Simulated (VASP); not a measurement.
These are PBEsol GGA, VASP's PBE PAW potentials (set 64) (plane waves; VASP) values and carry that method's errors.

VASP ran on this input.

### INCAR
```
SYSTEM = As
PREC = Accurate
ENCUT = 530
EDIFF = 1E-7
NELM = 100
ALGO = Normal
LREAL = .FALSE.
LASPH = .TRUE.
ISMEAR = 1
SIGMA = 0.1
GGA = PS
LMAXMIX = 4
LWAVE = .FALSE.
LCHARG = .FALSE.
IBRION = 6
ISIF = 3
NFREE = 2
POTIM = 0.015
NSW = 1
```

POSCAR:
```
As
1
    2.6947392477    -0.0000000000    -0.0000000000
   -0.0000000000     2.6947392477     0.0000000000
    0.0000000000    -0.0000000000     2.6947392477
As
1
Direct
  0.0000000000   0.0000000000   0.0000000000
```

KPOINTS:
```
Automatic mesh
0
Gamma
12 12 12
0 0 0
```

POTCAR, in this order: As (PBE.64 set). Program: vasp_std.

The run wrote:

File OSZICAR:
```
...
   5 F= -.50157670E+01 E0= -.50156044E+01  d E =-.487733E-03
       N       E                     dE             d eps       ncg     rms          rms(c)
DAV:   1    -0.504501503965E+01   -0.29248E-01   -0.39316E-01  2604   0.392E+00    0.398E-01
DAV:   2    -0.503286753525E+01    0.12148E-01   -0.11504E-02  2556   0.858E-01    0.240E-01
DAV:   3    -0.501891996599E+01    0.13948E-01   -0.87068E-03  2610   0.555E-01    0.632E-02
DAV:   4    -0.501857745249E+01    0.34251E-03   -0.10262E-04  2640   0.926E-02    0.397E-02
DAV:   5    -0.501645394265E+01    0.21235E-02   -0.46464E-05  2886   0.477E-02    0.258E-03
DAV:   6    -0.501639868112E+01    0.55262E-04   -0.19029E-06  2682   0.115E-02    0.289E-03
DAV:   7    -0.501635429422E+01    0.44387E-04   -0.53921E-08  2064   0.166E-03    0.653E-04
DAV:   8    -0.501635348405E+01    0.81017E-06   -0.29156E-09  1278   0.532E-04    0.628E-05
DAV:   9    -0.501635417296E+01   -0.68890E-06   -0.26849E-10  1296   0.141E-04    0.993E-06
DAV:  10    -0.501635409443E+01    0.78524E-07   -0.16940E-11  1248   0.416E-05
   6 F= -.50163541E+01 E0= -.50164333E+01  d E =0.237626E-03
       N       E                     dE             d eps       ncg     rms          rms(c)
DAV:   1    -0.503053998838E+01   -0.14186E-01   -0.62681E-01  2622   0.471E+00    0.533E-01
DAV:   2    -0.502035198785E+01    0.10188E-01   -0.16681E-02  2610   0.103E+00    0.315E-01
DAV:   3    -0.501576160942E+01    0.45904E-02   -0.11337E-02  2712   0.683E-01    0.503E-02
DAV:   4    -0.501577095619E+01   -0.93468E-05   -0.26066E-04  2514   0.133E-01    0.371E-02
DAV:   5    -0.501576733383E+01    0.36224E-05   -0.59722E-06  2892   0.205E-02    0.868E-03
DAV:   6    -0.501576709087E+01    0.24296E-06   -0.40991E-07  2646   0.535E-03    0.156E-03
DAV:   7    -0.501576701656E+01    0.74306E-07   -0.33801E-08  1326   0.145E-03
   7 F= -.50157670E+01 E0= -.50156044E+01  d E =-.487745E-03
       N       E                     dE             d eps       ncg     rms          rms(c)
DAV:   1    -0.502010489086E+01   -0.43378E-02   -0.25849E-01  7398   0.294E+00    0.277E-01
DAV:   2    -0.501753265265E+01    0.25722E-02   -0.57442E-03  6768   0.627E-01    0.168E-01
DAV:   3    -0.501631811961E+01    0.12145E-02   -0.29942E-03  7542   0.350E-01    0.269E-02
DAV:   4    -0.501632054228E+01   -0.24227E-05   -0.64295E-05  7266   0.681E-02    0.183E-02
DAV:   5    -0.501632015471E+01    0.38757E-06   -0.22300E-06  8268   0.128E-02    0.281E-03
DAV:   6    -0.501632021869E+01   -0.63980E-07   -0.74251E-08  5010   0.240E-03
   8 F= -.50163202E+01 E0= -.50161812E+01  d E =-.416993E-03
       N       E                     dE             d eps       ncg     rms          rms(c)
DAV:   1    -0.501647581489E+01   -0.15566E-03   -0.13444E-01  7422   0.189E+00    0.186E-01
DAV:   2    -0.501643609926E+01    0.39716E-04   -0.20106E-03  7104   0.361E-01    0.112E-01
DAV:   3    -0.501631959055E+01    0.11651E-03   -0.28304E-04  8454   0.126E-01    0.789E-03
DAV:   4    -0.501631991116E+01   -0.32061E-06   -0.54065E-06  7224   0.185E-02    0.601E-03
DAV:   5    -0.501632025674E+01   -0.34558E-06   -0.69977E-07  8124   0.737E-03    0.125E-03
DAV:   6    -0.501632027270E+01   -0.15961E-07   -0.14844E-08  4086   0.117E-03
   9 F= -.50163203E+01 E0= -.50161813E+01  d E =-.416856E-03
       N       E                     dE             d eps       ncg     rms          rms(c)
DAV:   1    -0.501639813964E+01   -0.77883E-04   -0.13486E-01  7392   0.190E+00    0.127E-01
DAV:   2    -0.501645075223E+01   -0.52613E-04   -0.20114E-03  7002   0.360E-01    0.783E-02
DAV:   3    -0.501632353335E+01    0.12722E-03   -0.14774E-04  8742   0.918E-02    0.586E-03
DAV:   4    -0.501632330798E+01    0.22537E-06   -0.26853E-06  7434   0.146E-02    0.398E-03
DAV:   5    -0.501632031270E+01    0.29953E-05   -0.46455E-07  8010   0.498E-03    0.375E-04
DAV:   6    -0.501632031918E+01   -0.64734E-08   -0.13388E-08  3852   0.100E-03
  10 F= -.50163203E+01 E0= -.50161814E+01  d E =-.416863E-03
       N       E                     dE             d eps       ncg     rms          rms(c)
DAV:   1    -0.501657524417E+01   -0.25493E-03   -0.95706E-02  6918   0.179E+00    0.186E-01
DAV:   2    -0.501643404707E+01    0.14120E-03   -0.10500E-03  7110   0.258E-01    0.112E-01
DAV:   3    -0.501631943343E+01    0.11461E-03   -0.27554E-04  8040   0.124E-01    0.774E-03
DAV:   4    -0.501631986349E+01   -0.43005E-06   -0.54594E-06  7398   0.185E-02    0.582E-03
DAV:   5    -0.501632025763E+01   -0.39415E-06   -0.63330E-07  8070   0.718E-03    0.118E-03
DAV:   6    -0.501632027231E+01   -0.14673E-07   -0.12784E-08  4152   0.110E-03
  11 F= -.50163203E+01 E0= -.50161813E+01  d E =-.416855E-03
       N       E                     dE             d eps       ncg     rms          rms(c)
DAV:   1    -0.501688689201E+01   -0.56663E-03   -0.89852E-02  7044   0.172E+00    0.127E-01
DAV:   2    -0.501669646917E+01    0.19042E-03   -0.99260E-04  7188   0.249E-01    0.782E-02
DAV:   3    -0.501633650803E+01    0.35996E-03   -0.14383E-04  8346   0.906E-02    0.562E-03
DAV:   4    -0.501633454170E+01    0.19663E-05   -0.26918E-06  7422   0.144E-02    0.375E-03
DAV:   5    -0.501632034367E+01    0.14198E-04   -0.39170E-07  8142   0.465E-03    0.358E-04
DAV:   6    -0.501632047391E+01   -0.13025E-06   -0.10427E-08  3894   0.899E-04    0.123E-04
DAV:   7    -0.501632029454E+01    0.17937E-06   -0.61675E-10  3600   0.262E-04    0.195E-05
DAV:   8    -0.501632027035E+01    0.24190E-07   -0.44817E-11  3396   0.711E-05
  12 F= -.50163203E+01 E0= -.50161813E+01  d E =-.416890E-03
       N       E                     dE             d eps       ncg     rms          rms(c)
DAV:   1    -0.501654826915E+01   -0.22797E-03   -0.10375E-01  7404   0.184E+00    0.186E-01
DAV:   2    -0.501643444032E+01    0.11383E-03   -0.13124E-03  6726   0.288E-01    0.112E-01
DAV:   3    -0.501631950725E+01    0.11493E-03   -0.27853E-04  8574   0.125E-01    0.779E-03
DAV:   4    -0.501631989434E+01   -0.38710E-06   -0.52648E-06  7338   0.183E-02    0.630E-03
DAV:   5    -0.501632024528E+01   -0.35094E-06   -0.80017E-07  8448   0.791E-03    0.159E-03
DAV:   6    -0.501632027302E+01   -0.27741E-07   -0.19363E-08  4182   0.136E-03
  13 F= -.50163203E+01 E0= -.50161813E+01  d E =-.416848E-03
       N       E                     dE             d eps       ncg     rms          rms(c)
DAV:   1    -0.501656395509E+01   -0.24371E-03   -0.13621E-01  1278   0.263E+00    0.900E-02
DAV:   2    -0.501667323273E+01   -0.10928E-03   -0.22615E-03  1098   0.410E-01    0.564E-02
DAV:   3    -0.501653761024E+01    0.13562E-03   -0.83550E-05  1596   0.690E-02    0.178E-03
DAV:   4    -0.501653975385E+01   -0.21436E-05   -0.16079E-06  1134   0.110E-02    0.120E-03
DAV:   5    -0.501654416265E+01   -0.44088E-05   -0.24475E-08   996   0.153E-03    0.512E-05
DAV:   6    -0.501654458122E+01   -0.41857E-06   -0.51292E-10   612   0.215E-04    0.338E-05
DAV:   7    -0.501654510695E+01   -0.52573E-06   -0.54627E-11   552   0.658E-05    0.276E-06
DAV:   8    -0.501654514034E+01   -0.33391E-07   -0.35164E-12   522   0.192E-05
  14 F= -.50165451E+01 E0= -.50162765E+01  d E =-.806044E-03
       N       E                     dE             d eps       ncg     rms          rms(c)
DAV:   1    -0.501580508331E+01    0.74002E-03   -0.36830E-01  1050   0.442E+00    0.480E-02
DAV:   2    -0.501652581375E+01   -0.72073E-03   -0.72949E-03  1086   0.691E-01    0.298E-02
DAV:   3    -0.501654392253E+01   -0.18109E-04   -0.21048E-05  1524   0.445E-02    0.112E-03
DAV:   4    -0.501654487816E+01   -0.95563E-06   -0.50870E-07  1170   0.635E-03    0.408E-04
DAV:   5    -0.501654510299E+01   -0.22483E-06   -0.44992E-09   900   0.644E-04    0.186E-05
DAV:   6    -0.501654514617E+01   -0.43180E-07   -0.15963E-10   564   0.122E-04
  15 F= -.50165451E+01 E0= -.50162765E+01  d E =-.806044E-03
```

OUTCAR:
```
------------------------ aborting loop because EDIFF is reached ----------------------------------------
  FORCE on cell =-STRESS in cart. coord.  units (eV):
  Direction    XX          YY          ZZ          XY          YZ          ZX
  --------------------------------------------------------------------------------------
  Total        0.0038971      0.0038971      0.0038971      0.0000000     -0.0000000     -0.0000000
  in kB        0.3190803      0.3190803      0.3190803      0.0000000     -0.0000000     -0.0000000
  external PRESSURE =       0.3190803 kB  Pullay stress =       0.0000000 kB
  volume of cell :       19.57
      direct lattice vectors                 reciprocal lattice vectors
     2.694739248  0.000000000  0.000000000     0.371093419  0.000000000  0.000000000
     0.000000000  2.694739248  0.000000000     0.000000000  0.371093419  0.000000000
     0.000000000  0.000000000  2.694739248     0.000000000  0.000000000  0.371093419
 POSITION                                       TOTAL-FORCE (eV/Angst)
 -----------------------------------------------------------------------------------
     -0.01500      0.00000      0.00000        -0.000000     -0.000000     -0.000000
 -----------------------------------------------------------------------------------
    total drift:                                0.000008      0.000000      0.000001
  FREE ENERGIE OF THE ION-ELECTRON SYSTEM (eV)
  ---------------------------------------------------
  free  energy   TOTEN  =        -5.0165451462 eV

  energy  without entropy=       -5.0157391026  energy(sigma->0) =       -5.01627646

   1 f/i=    0.000000 THz     0.000000 2PiTHz    0.000000 cm-1     0.000000 meV
             X         Y         Z           dx          dy          dz
      0.000000  0.000000  0.000000     0.707107   -0.707107    0.000000

   2 f/i=    0.000000 THz     0.000000 2PiTHz    0.000000 cm-1     0.000000 meV
             X         Y         Z           dx          dy          dz
      0.000000  0.000000  0.000000    -0.707107   -0.707107    0.000000

   3 f/i=    0.000000 THz     0.000000 2PiTHz    0.000000 cm-1     0.000000 meV
             X         Y         Z           dx          dy          dz
      0.000000  0.000000  0.000000     0.000000    0.000000    1.000000

 ELASTIC MODULI CONTR FROM IONIC RELAXATION (kBar)
 Direction    XX          YY          ZZ          XY          YZ          ZX
 --------------------------------------------------------------------------------
 XX           0.0000      0.0000      0.0000      0.0000      0.0000      0.0000
 YY           0.0000      0.0000      0.0000      0.0000      0.0000      0.0000
 ZZ           0.0000      0.0000      0.0000      0.0000      0.0000      0.0000
 XY           0.0000      0.0000      0.0000      0.0000      0.0000      0.0000
 YZ           0.0000      0.0000      0.0000      0.0000      0.0000      0.0000
 ZX           0.0000      0.0000      0.0000      0.0000      0.0000      0.0000
 --------------------------------------------------------------------------------

 TOTAL ELASTIC MODULI (kBar)
 Direction    XX          YY          ZZ          XY          YZ          ZX
 --------------------------------------------------------------------------------
 XX         679.7006    865.0042    865.0042     -0.0000      0.0000      0.0000
 YY         865.0042    679.7006    865.0042      0.0000      0.0000     -0.0000
 ZZ         865.0042    865.0042    679.7006      0.0000     -0.0000     -0.0000
 XY          -0.0000      0.0000      0.0000    202.4649      0.0000      0.0000
 YZ           0.0000      0.0000     -0.0000      0.0000    202.4649      0.0000
 ZX           0.0000     -0.0000     -0.0000      0.0000      0.0000    202.4649
 --------------------------------------------------------------------------------
```
(Selected blocks of OUTCAR.)

Finite-difference elastic constants of metals are sensitive to mesh and smearing; shear constants can be off by tens of GPa. Here C11 comes out below C12, which would make this cubic cell unstable to a tetragonal strain, but a single 12×12×12 mesh and smearing don't settle that sign.

The structure was generated: As was put into the simple-cubic type (Pm-3m), which need not be its known phase. It was relaxed first, which changed the volume by -9 %.
